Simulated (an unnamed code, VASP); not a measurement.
## Cross-check of HfB2W between VASP and the unnamed code

Wanted: the spread between two codes on one cell, functional and k mesh. The cell is invented: As first built, before any earlier steps moved the atoms: it takes the HfB structure with some of its atoms replaced by other elements, volume scaled by an estimate. It may not be a known or stable phase. The cell is taken from a series of runs on this material, whose earlier steps may have relaxed or scaled it; both programs get it as it stands.

Program: the unnamed code. Level of theory: plane waves, with VASP 6.6.1 beside it; electric field gradients at r2SCAN. Results are calculated unless marked as measured.

### Step 1. Set-up

It takes space group P4/mmm (No. 123, tetragonal). The conventional cell has a = 3.251 Å, b = 3.251 Å, c = 4.573 Å, α = 90.00°, β = 90.00°, γ = 90.00°. W has 6 B at 2.29 to 2.30 Å nearest. Hf has 6 B at 2.29 to 2.30 Å nearest. Nearest to B lie 2 Hf at 2.29 Å and 4 W at 2.30 Å. B has 2 W at 2.29 Å and 4 Hf at 2.30 Å nearest. As first built, before any earlier steps moved the atoms: sites of the HfB structure (space group 225) filled with other elements, volume scaled by an estimate. Farther neighbours are not listed.

As a file:

```xyz
4
Lattice="3.2515 0.0000 0.0000 0.0000 3.2515 0.0000 0.0000 0.0000 4.5725" Properties=species:S:1:pos:R:3 pbc="T T T"
W     0.0000    0.0000    2.2863
Hf    1.6257    1.6257    0.0000
B     1.6257    1.6257    2.2863
B     0.0000    0.0000    0.0000
```

### Step 2. VASP: electric field gradients, r2SCAN

Field gradients test the density near the nuclei, where the PAW reconstruction matters most.

Lines of VASP's logs that name or quote its potential files are left out.

The input, INCAR:

```
SYSTEM = HfB2W
PREC = Accurate
ENCUT = 520
EDIFF = 1E-06
NELM = 100
ISMEAR = -1
SIGMA = 0.05
LREAL = .FALSE.
ALGO = Normal
METAGGA = R2SCAN
LASPH = .TRUE.
NBANDS = 22
LORBIT = 11
LWAVE = .FALSE.
LCHARG = .FALSE.
KPAR = 2
ISIF = 2
LEFG = .TRUE.
```

The input, POSCAR:

```
HfB2W
1.0
    3.2514576010      0.0000000000      0.0000000000
    0.0000000000      3.2514576010      0.0000000000
    0.0000000000      0.0000000000      4.5725127342
W Hf B
1 1 2
Direct
    0.0000000000      0.0000000000      0.5000000000
    0.5000000000      0.5000000000      0.0000000000
    0.5000000000      0.5000000000      0.5000000000
    0.0000000000      0.0000000000      0.0000000000
```

The input, KPOINTS:

```
Automatic mesh
0
Gamma
8 8 6
0 0 0
```

Potentials, in the order of the species: W_sv_GW, Hf_sv_GW and B_GW (PBE family, release 64).

Started as:

```console
$ mpirun -np 2 vasp_std
```

Numbers of over 12 decimals in the logs are rounded to 6 here.

Log:

```text
[banner, memory and clock lines left out]
running    2 mpi-ranks, on    1 nodes
 distrk:  each k-point on    1 cores,    2 groups
 distr:  one band on    1 cores,    1 groups

 POSCAR found type information on POSCAR W HfB
 POSCAR found :  3 types and       4 ions
|                                                                             |
|               ----> ADVICE to this user running VASP <----                  |
|                                                                             |
|     You enforced a specific xc type in the INCAR file but a different       |
|     [... a line on the potential file left out ...]
|     I HOPE YOU KNOW WHAT YOU ARE DOING!                                     |
|                                                                             |

 LDA part: xc-table for (None), standard interpolation
 POSCAR, INCAR and KPOINTS ok, starting setup
 FFT: planning ... GRIDC
 FFT: planning ... GRID_SOFT
 FFT: planning ... GRID
 WAVECAR not read
 entering main loop
       N       E                     dE             d eps       ncg     rms          rms(c)
DAV:   1     0.237068518291E+03    0.23707E+03   -0.19837E+04  2640   0.154E+03
DAV:   2    -0.111104613491E+03   -0.34817E+03   -0.33459E+03  3950   0.486E+02
DAV:   3    -0.133738881985E+03   -0.22634E+02   -0.22352E+02  3520   0.119E+02
DAV:   4    -0.134340678994E+03   -0.60180E+00   -0.59994E+00  3918   0.214E+01
DAV:   5    -0.134350298110E+03   -0.96191E-02   -0.96134E-02  3516   0.189E+00    0.828E+01
DAV:   6    -0.117825558598E+03    0.16525E+02   -0.25491E+01  3740   0.294E+01    0.505E+01
DAV:   7    -0.118387507593E+03   -0.56195E+00   -0.57290E+00  3504   0.135E+01    0.236E+01
DAV:   8    -0.117871037907E+03    0.51647E+00   -0.14070E+00  3448   0.771E+00    0.715E+00
DAV:   9    -0.117909941886E+03   -0.38904E-01   -0.16899E-01  3376   0.321E+00    0.576E+00
DAV:  10    -0.117910134758E+03   -0.19287E-03   -0.90188E-03  3598   0.590E-01    0.600E+00
DAV:  11    -0.117911280831E+03   -0.11461E-02   -0.43190E-02  3436   0.120E+00    0.545E+00
DAV:  12    -0.117914515120E+03   -0.32343E-02   -0.11833E-02  3464   0.789E-01    0.501E+00
DAV:  13    -0.117914890159E+03   -0.37504E-03   -0.60803E-04  3884   0.204E-01    0.446E+00
DAV:  14    -0.117912015966E+03    0.28742E-02   -0.10536E-03  3312   0.202E-01    0.351E+00
DAV:  15    -0.117908757905E+03    0.32581E-02   -0.41953E-03  3496   0.398E-01    0.225E+00
DAV:  16    -0.117908035786E+03    0.72212E-03   -0.13397E-03  3716   0.233E-01    0.144E+00
DAV:  17    -0.117907997582E+03    0.38204E-04   -0.53719E-05  3486   0.583E-02    0.124E+00
DAV:  18    -0.117907850380E+03    0.14720E-03   -0.51899E-05  3558   0.440E-02    0.110E+00
DAV:  19    -0.117907434858E+03    0.41552E-03   -0.12518E-03  3466   0.219E-01    0.373E-01
DAV:  20    -0.117907438366E+03   -0.35081E-05   -0.19343E-04  4122   0.931E-02    0.132E-01
DAV:  21    -0.117907439284E+03   -0.91748E-06   -0.50314E-06  3030   0.164E-02
ion   1
     0.0000000     0.0000000    -0.0000000     1.9951099    -0.0000000     0.0000000
     0.0000661     0.0000000    -0.0000000     1.9951099    -0.0000000     0.0000000
     0.0000910     0.0000000    -0.0000000     1.9951099    -0.0000000     0.0000000
     0.0001253     0.0000000    -0.0000000     1.9951100    -0.0000000     0.0000000
     0.0001726     0.0000000    -0.0000000     1.9951100    -0.0000000     0.0000000

     0.0000000    -0.0000000    -0.0000000   138.2801673    -0.0000000     0.0000000
     0.0000661    -0.0000000    -0.0000000   138.2222110    -0.0000000     0.0000000
     0.0000910    -0.0000000    -0.0000000   138.1961517    -0.0000000     0.0000000
     0.0001253    -0.0000000    -0.0000000   138.1574221    -0.0000000     0.0000000
     0.0001726    -0.0000000    -0.0000000   138.1001857    -0.0000000     0.0000000

ion   2
     0.0000000    -0.0000000     0.0000000     0.9093459    -0.0000000    -0.0000000
     0.0000654    -0.0000000     0.0000000     0.9093459    -0.0000000    -0.0000000
     0.0000901    -0.0000000     0.0000000     0.9093459    -0.0000000    -0.0000000
     0.0001241    -0.0000000     0.0000000     0.9093458    -0.0000000    -0.0000000
     0.0001709    -0.0000000     0.0000000     0.9093458    -0.0000000    -0.0000000

     0.0000000     0.0000000     0.0000000    -7.3066678    -0.0000000    -0.0000000
     0.0000654     0.0000000     0.0000000    -7.3029893    -0.0000000    -0.0000000
     0.0000901     0.0000000     0.0000000    -7.3019095    -0.0000000    -0.0000000
     0.0001241     0.0000000     0.0000000    -7.3006924    -0.0000000    -0.0000000
     0.0001709     0.0000000     0.0000000    -7.2995188    -0.0000000    -0.0000000

ion   3
     0.0000000     0.0000000    -0.0000000     2.1792493    -0.0000000     0.0000000
     0.0000257     0.0000000    -0.0000000     2.1792493    -0.0000000     0.0000000
     0.0000354     0.0000000    -0.0000000     2.1792493    -0.0000000     0.0000000
     0.0000487     0.0000000    -0.0000000     2.1792492    -0.0000000     0.0000000
     0.0000671     0.0000000    -0.0000000     2.1792492    -0.0000000     0.0000000

     0.0000000     0.0000000    -0.0000000     3.4093588    -0.0000000     0.0000000
     0.0000257     0.0000000    -0.0000000     3.4093587    -0.0000000     0.0000000
     0.0000354     0.0000000    -0.0000000     3.4093585    -0.0000000     0.0000000
     0.0000487     0.0000000    -0.0000000     3.4093583    -0.0000000     0.0000000
     0.0000671     0.0000000    -0.0000000     3.4093579    -0.0000000     0.0000000

ion   4
     0.0000000     0.0000000     0.0000000     0.4165350     0.0000000    -0.0000000
     0.0000257     0.0000000     0.0000000     0.4165350     0.0000000    -0.0000000
     0.0000354     0.0000000     0.0000000     0.4165350     0.0000000    -0.0000000
     0.0000487     0.0000000     0.0000000     0.4165350     0.0000000    -0.0000000
     0.0000671     0.0000000     0.0000000     0.4165350     0.0000000    -0.0000000

     0.0000000     0.0000000     0.0000000     0.4506724     0.0000000    -0.0000000
     0.0000257     0.0000000     0.0000000     0.4506724     0.0000000    -0.0000000
     0.0000354     0.0000000     0.0000000     0.4506724     0.0000000    -0.0000000
     0.0000487     0.0000000     0.0000000     0.4506724     0.0000000    -0.0000000
     0.0000671     0.0000000     0.0000000     0.4506724     0.0000000    -0.0000000

   1 F= -.11790744E+03 E0= -.11790470E+03  d E =-.547493E-02
```

Hardware: 2 MPI ranks of AMD EPYC 7R43 (Zen 3), shared host.

From OUTCAR (step 2):

```text
ion  position               nearest neighbor table
   1  0.000  0.000  0.500-   4 2.29   4 2.29   3 2.30   3 2.30   3 2.30   3 2.30   2 3.24   2 3.24
                             2 3.24   2 3.24   2 3.24   2 3.24   2 3.24   2 3.24
   2  0.500  0.500  0.000-   3 2.29   3 2.29   4 2.30   4 2.30   4 2.30   4 2.30   1 3.24   1 3.24
                             1 3.24   1 3.24   1 3.24   1 3.24   1 3.24   1 3.24
   3  0.500  0.500  0.500-   2 2.29   2 2.29   1 2.30   1 2.30   1 2.30   1 2.30
   4  0.000  0.000  0.000-   1 2.29   1 2.29   2 2.30   2 2.30   2 2.30   2 2.30

  LATTYP: Found a simple tetragonal cell.
 ALAT       =     3.2514576010
 C/A-ratio  =     1.4062962816

 Subroutine GETGRP returns: Found 16 space group operations
 (whereof 16 operations were pure point group operations)

The static configuration has the point symmetry D_4h.

 Found     60 irreducible k-points:

   k-points           NKPTS =     60   k-points in BZ     NKDIM =     60   number of bands    NBANDS=     22

   dimension x,y,z NGX =    24 NGY =   24 NGZ =   36
   dimension x,y,z NGXF=    48 NGYF=   48 NGZF=   72

   ENCUT  =  520.0 eV  38.22 Ry    6.18 a.u.   6.05  6.05  8.50*2*pi/ulx,y,z

   NELECT =      32.0000    total number of electrons

 k-points in reciprocal lattice and weights: Automatic mesh
   0.00000000  0.00000000  0.00000000       0.003
   0.12500000  0.00000000  0.00000000       0.010
   0.25000000  0.00000000  0.00000000       0.010
   0.37500000  0.00000000  0.00000000       0.010
   0.50000000  0.00000000  0.00000000       0.005
   0.12500000  0.12500000  0.00000000       0.010
   0.25000000  0.12500000  0.00000000       0.021
   0.37500000  0.12500000  0.00000000       0.021
   0.50000000  0.12500000  0.00000000       0.010
[...]
0.50000000  0.37500000  0.50000000       0.010
   0.50000000  0.50000000  0.50000000       0.003

 average (electrostatic) potential at core
       1 -94.5208       2 -87.3387       3 -23.4733       4 -22.8027

 E-fermi :   9.9819

 k-point     1 :       0.0000    0.0000    0.0000
  band No.  band energies     occupation
    ...
     10       1.1998      2.00000
     11       6.4646      2.00000
     12       7.1673      2.00000
     13       9.4494      1.99995
     14       9.4494      1.99995
     15      10.3510      0.00124
     16      10.3717      0.00082
     17      10.8542      0.00000
     18      10.8542      0.00000
     19      11.4083      0.00000
    ...

 k-point     2 :       0.1250    0.0000    0.0000
  band No.  band energies     occupation
    ...
     12       7.0455      2.00000
     13       8.8559      2.00000
     14       9.0297      2.00000
     15       9.5781      1.99938
     16       9.8002      1.94853
     17      10.5104      0.00005
     18      10.6203      0.00001
     19      11.4455      0.00000
     20      13.3858      0.00000
     21      13.8885      0.00000
    ...

 k-point     3 :       0.2500    0.0000    0.0000
  band No.  band energies     occupation
    ...
     13       7.4337      2.00000
     14       8.2007      2.00000
     15       8.2664      2.00000
     16       9.2340      2.00000
     17       9.9299      1.47799
     18      10.6375      0.00000
     19      12.5054      0.00000
     20      14.0344      0.00000
     21      14.8684      0.00000
     22      15.0999      0.00000

  Total        0.0277822      0.0277822     -0.0029396      0.0000000      0.0000000      0.0000000
  in kB        0.9208001      0.9208001     -0.0974303      0.0000000      0.0000000      0.0000000
  external PRESSURE =       0.5813899 kB  Pullay stress =       0.0000000 kB

  energy-cutoff  :      520.00
  volume of cell :       48.34
      direct lattice vectors                 reciprocal lattice vectors
     3.251457601  0.000000000  0.000000000     0.307554372  0.000000000  0.000000000
     0.000000000  3.251457601  0.000000000     0.000000000  0.307554372  0.000000000
     0.000000000  0.000000000  4.572512734     0.000000000  0.000000000  0.218698133

 POSITION                                       TOTAL-FORCE (eV/Angst)
 -----------------------------------------------------------------------------------
      0.00000      0.00000      2.28626         0.000000      0.000000      0.000000
      1.62573      1.62573      0.00000         0.000000      0.000000      0.000000
      1.62573      1.62573      2.28626         0.000000      0.000000      0.000000
      0.00000      0.00000      0.00000         0.000000      0.000000      0.000000
 -----------------------------------------------------------------------------------
    total drift:                                0.000000     -0.000000     -0.000000

  FREE ENERGIE OF THE ION-ELECTRON SYSTEM (eV)
  ---------------------------------------------------
  free  energy   TOTEN  =      -117.9074392836 eV

  energy  without entropy=     -117.9019643585  energy(sigma->0) =     -117.90470182

 Electric field gradients after diagonalization (V/A^2)
 (convention: |V_zz| > |V_xx| > |V_yy|)
----------------------------------------------------------------------
 ion       V_xx      V_yy      V_zz     asymmetry (V_yy - V_xx)/ V_zz
----------------------------------------------------------------------
   1      86.778    86.778  -173.556       0.000
   2      -4.501    -4.501     9.003       0.000
   3       1.293     1.293    -2.587       0.000
   4       1.115     1.115    -2.230       0.000
----------------------------------------------------------------------

 total charge
# of ion       s       p       d       f       tot
--------------------------------------------------
    1        2.663   6.030   2.964   0.037  11.695
    2        3.596   6.004   1.595   0.042  11.237
    3        0.722   1.097   0.000   0.000   1.819
    4        0.742   1.127   0.000   0.000   1.869
--------------------------------------------------
tot          7.724  14.258   4.559   0.079  26.620

[... 3 further parts left out ...]
```

The run ends at a pressure of 0.06 GPa.

(Part 1 of 2 ends here.)

[Lines on the potential files, build, host, timing and source positions are cut from VASP's logs without a mark.]

[Logs are printed without paths, hosts, clocks, repeated set-up lines and the standing remarks that a program may print on its own settings, such as how far it seeks lower states.]

[Hosts, paths, dates, database ids (printed as entryN), source tags and the programs' standing remarks are cut or masked in the printed files.]
